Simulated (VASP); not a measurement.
All values below come from HSE06 screened hybrid, VASP's PBE PAW potentials (set 64) (plane waves; VASP).

VASP ran on this input.

File POSCAR:
```
Zn36FO35
1
    4.9323206973    -8.5430314063     0.0000000000
    4.9323206973     8.5430314063     0.0000000000
    0.0000000000     0.0000000000    10.5847754337
Zn O F
36 35 1
Direct
  0.2207453530   0.1105953437   0.2492399749
  0.1103341951   0.2218526087   0.0007198924
  0.2202367189   0.1103284349   0.7524828449
  0.1090147926   0.2210337605   0.5018216830
  0.2205613580   0.4434196290   0.2490340382
  0.1114948571   0.5562604710   0.0007919797
  0.2204283746   0.4433267236   0.7523050801
  0.1114713806   0.5554847926   0.5007893905
  0.2222813674   0.7778164437   0.2503687521
  0.1114728429   0.8885466407   0.0009364197
  0.2222628338   0.7778101507   0.7509864360
  0.1112629619   0.8889379532   0.5008207852
  0.5564175513   0.1104586032   0.2493987465
  0.4433904451   0.2200039960   0.9992923630
  0.5566435999   0.1101922491   0.7524341902
  0.4327436751   0.1988574045   0.5075337415
  0.5558464858   0.4445400207   0.2301835749
  0.4433873970   0.5567418546   0.9993798543
  0.5557999665   0.4445401901   0.7527066261
  0.4329827838   0.5663178254   0.5068827243
  0.5564402037   0.7793243150   0.2492662219
  0.4438629956   0.8885594635   0.0009672238
  0.5564693252   0.7793674458   0.7521801502
  0.4442817924   0.8884977534   0.5008692014
  0.8887131283   0.1109605789   0.2500908733
  0.7780853616   0.2218098956   0.0008652584
  0.8888284409   0.1110697943   0.7511921115
  0.7784273628   0.2213171192   0.5018692819
  0.8897721105   0.4435372009   0.2491881236
  0.7800975647   0.5567141057   0.9992769434
  0.8898271062   0.4432720252   0.7523881444
  0.8013851934   0.5672245894   0.5073113790
  0.8897269902   0.7795448284   0.2491764447
  0.7780106293   0.8895166251   0.0007358181
  0.8897652874   0.7797866822   0.7523880098
  0.7783362422   0.8901468472   0.5018605272
  0.2216377026   0.1116469932   0.4393903416
  0.1108287969   0.2220254219   0.1901724358
  0.2219143756   0.1109243631   0.9409247629
  0.1111570349   0.2222367613   0.6904703948
  0.2215697367   0.4429116469   0.4392097877
  0.1114130012   0.5559614759   0.1903573663
  0.2219712399   0.4443068442   0.9407845920
  0.1111807869   0.5554970419   0.6896926095
  0.2221962371   0.7776597101   0.4403395183
  0.1114220211   0.8888767536   0.1904947636
  0.2223005321   0.7778126896   0.9399267777
  0.1111343080   0.8889928450   0.6897016948
  0.5564498452   0.1113423566   0.4395041285
  0.4441076680   0.2214767196   0.1912136595
  0.5556962360   0.1108555206   0.9408682379
  0.4446136763   0.2225804848   0.6914396742
  0.4441139230   0.5559043023   0.1912822298
  0.5556535964   0.4445129083   0.9424753556
  0.4446369173   0.5551499782   0.6909679577
  0.5564615336   0.7778998047   0.4393737965
  0.4441986363   0.8887817975   0.1905278437
  0.5556413546   0.7780289503   0.9406665175
  0.4445059942   0.8888718630   0.6896808005
  0.8884256829   0.1107161049   0.4397391389
  0.7777302837   0.2221372934   0.1903173062
  0.8888361196   0.1110571647   0.9401299378
  0.7776531502   0.2222954894   0.6904972922
  0.8886290501   0.4432558838   0.4393658485
  0.7788873843   0.5561164745   0.1911768067
  0.8891305003   0.4442639267   0.9408292632
  0.7776334227   0.5554559241   0.6912590442
  0.8885508638   0.7784002570   0.4393504723
  0.7777332960   0.8889027410   0.1901894717
  0.8891491693   0.7781594737   0.9408169622
  0.7776084548   0.8886445201   0.6904804378
  0.5559407939   0.4442221483   0.4408639615
```

### INCAR
```
LMAXMIX = 4   # l cut-off of mixed one-centre charges
ENCUT = 400   # plane-wave cut-off (eV)
ISMEAR = 0   # Gaussian
ALGO = Normal   # blocked Davidson
LHFCALC = T
LREAL = Auto   # projection in real space or not
HFSCREEN = 0.2   # 1/Angstrom
EDIFF = 1E-5
PRECFOCK = Fast
LCHARG = F
ISYM = 0
PREC = Normal
NELMIN = 4
NELM = 50   # most electronic steps
SIGMA = 0.05
ISIF = 0
SYSTEM = Zn36FO35
NELECT = 648.0
AEXX = 0.25
GGA = PE
LWAVE = F
LASPH = T
```

File KPOINTS:
```
Automatic mesh
0
Gamma
1 1 1
0 0 0
```

POTCAR, in this order: Zn O F (PBE.64 set). Program: vasp_gam. Read from the step before: WAVECAR.

The resulting files:

File OSZICAR:
```
       N       E                     dE             d eps       ncg     rms          rms(c)
DAV:   1    -0.408309423838E+03   -0.40831E+03   -0.23832E+01   960   0.431E+01    0.103E+01
DAV:   2    -0.408147088002E+03    0.16234E+00   -0.11854E+01   945   0.143E+01    0.350E+00
DAV:   3    -0.408178280740E+03   -0.31193E-01   -0.96908E-01  1011   0.436E+00    0.195E+00
DAV:   4    -0.408183387569E+03   -0.51068E-02   -0.15772E-01   885   0.981E-01    0.111E+00
DAV:   5    -0.408178791561E+03    0.45960E-02   -0.68458E-03   981   0.383E-01    0.659E-01
DAV:   6    -0.408176831208E+03    0.19604E-02   -0.13459E-03  1128   0.183E-01    0.394E-01
DAV:   7    -0.408176322950E+03    0.50826E-03   -0.10725E-03   912   0.875E-02    0.237E-01
DAV:   8    -0.408176161617E+03    0.16133E-03   -0.21712E-04   867   0.459E-02    0.138E-01
DAV:   9    -0.408176098067E+03    0.63550E-04   -0.38616E-05   750   0.491E-02    0.814E-02
DAV:  10    -0.408176078465E+03    0.19602E-04   -0.50859E-05   804   0.238E-02    0.483E-02
DAV:  11    -0.408176071424E+03    0.70418E-05   -0.16200E-05   534   0.137E-02
   1 F= -.40817607E+03 E0= -.40817607E+03  d E =-.586783E-19
```

### OUTCAR
```
------------------------ aborting loop because EDIFF is reached ----------------------------------------
  volume of cell :      892.02
      direct lattice vectors                 reciprocal lattice vectors
     4.932320697 -8.543031406  0.000000000     0.101372159 -0.058527234  0.000000000
     4.932320697  8.543031406  0.000000000     0.101372159  0.058527234  0.000000000
     0.000000000  0.000000000 10.584775434     0.000000000  0.000000000  0.094475316
  FREE ENERGIE OF THE ION-ELECTRON SYSTEM (eV)
  ---------------------------------------------------
  free  energy   TOTEN  =      -408.1760714236 eV

  energy  without entropy=     -408.1760714236  energy(sigma->0) =     -408.17607142

  exchange ACFDT corr.  =         0.00000000  see jH, gK, PRB 81, 115126
```
(Selected blocks of OUTCAR.)

**OUTCAR**
```
 val. band max:       -0.3895311589   @ k =   0.0000   0.0000   0.0000

 cond. band min:       2.0430239066   @ k =   0.0000   0.0000   0.0000


 Fermi energy:        -0.0682568936

 k-point     1 :       0.0000    0.0000    0.0000
  band No.  band energies     occupation
      1     -25.5929      2.00000
      2     -19.5600      2.00000
      3     -19.2429      2.00000
      4     -19.2371      2.00000
      5     -19.1974      2.00000
      6     -19.1969      2.00000
      7     -19.1504      2.00000
      8     -19.1498      2.00000
      9     -19.0687      2.00000
     10     -19.0455      2.00000
     11     -18.9790      2.00000
     12     -18.9788      2.00000
     13     -18.9632      2.00000
     14     -18.9626      2.00000
     15     -18.9375      2.00000
     16     -18.9289      2.00000
     17     -18.9284      2.00000
     18     -18.9132      2.00000
     19     -18.8794      2.00000
     20     -18.8472      2.00000
     21     -18.8470      2.00000
     22     -18.8458      2.00000
     23     -18.8373      2.00000
     24     -18.8082      2.00000
     25     -18.7813      2.00000
     26     -18.7811      2.00000
     27     -18.7166      2.00000
     28     -18.7163      2.00000
     29     -18.7076      2.00000
     30     -18.6869      2.00000
     31     -18.6859      2.00000
     32     -18.6826      2.00000
     33     -18.6821      2.00000
     34     -18.6820      2.00000
     35     -18.6584      2.00000
     36     -18.6440      2.00000
     37      -7.3066      2.00000
     38      -7.3040      2.00000
     39      -7.3011      2.00000
     40      -7.1270      2.00000
     41      -7.1265      2.00000
     42      -7.1160      2.00000
     43      -7.0866      2.00000
     44      -7.0821      2.00000
     45      -7.0819      2.00000
     46      -7.0410      2.00000
     47      -7.0410      2.00000
     48      -7.0236      2.00000
     49      -7.0233      2.00000
     50      -6.9905      2.00000
     51      -6.9905      2.00000
...
```

The cell is charged, with a uniform compensating background. The supercell is sampled at Γ alone, which is coarse: total energies, pressure and levels can be off, energies of defects by several tenths of an eV.

The cell is a supercell with a defect, built from ZnO (wurtzite): F_O, charge +1. The cell's shape comes from a PBE relaxation. The run is not spin-polarised, so no state with unpaired spins was tried.
